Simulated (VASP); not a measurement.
Data:

```
CELL_PARAMETERS angstrom
      1.74659    -3.02518     0.00000
      1.74659     3.02518     0.00000
      0.00000     0.00000     5.94040
ATOMIC_POSITIONS crystal
  Ti 0.00000 0.00000 0.00000
  S  0.33333 0.66667 0.23957
  S  0.66667 0.33333 0.76043
```

These are SCAN meta-GGA, VASP's PBE PAW potentials (set 64) (plane waves; VASP) values and carry that method's errors. Numerical set-up: 520 eV cut-off, 8×8×4 Γ-centred mesh, Gaussian smearing of 0.050 eV, potentials Ti_sv S.

Task: The ions and cell shape at fixed volume are relaxed. What does this cell relax into?

Result: 
```
CELL_PARAMETERS angstrom
      1.71713    -2.97416     0.00000
      1.71713     2.97416     0.00000
      0.00000     0.00000     6.14598
ATOMIC_POSITIONS crystal
  Ti 0.00000 0.00000 0.00000
  S  0.33333 0.66667 0.22708
  S  0.66667 0.33333 0.77292
```
Space group P-3m1 (164), at a tolerance of 0.03 Å.

Task: How much energy does the relaxation gain?

Result: The energy (σ→0) changes by -18.4 meV/atom, in 7 ionic steps.

```tsv
step	E(σ→0) (eV)	max force (eV/Å)	pressure (GPa)	volume (Å³)
1	-39.7334	0.625	-5.27	62.78
2	-39.7637	0.297	-3.64	62.78
3	-39.7739	0.016	-2.25	62.78
4	-39.7745	0.061	-1.85	62.78
5	-39.7853	0.034	-1.15	62.78
6	-39.7883	0.001	-0.49	62.78
7	-39.7885	0.007	-0.61	62.78
```

The compound is TiS2 in the 1T layered structure. This cell is one point of a volume scan, at 1.06 of the reference volume. Symmetry was kept, so distortions that lower it aren't found.
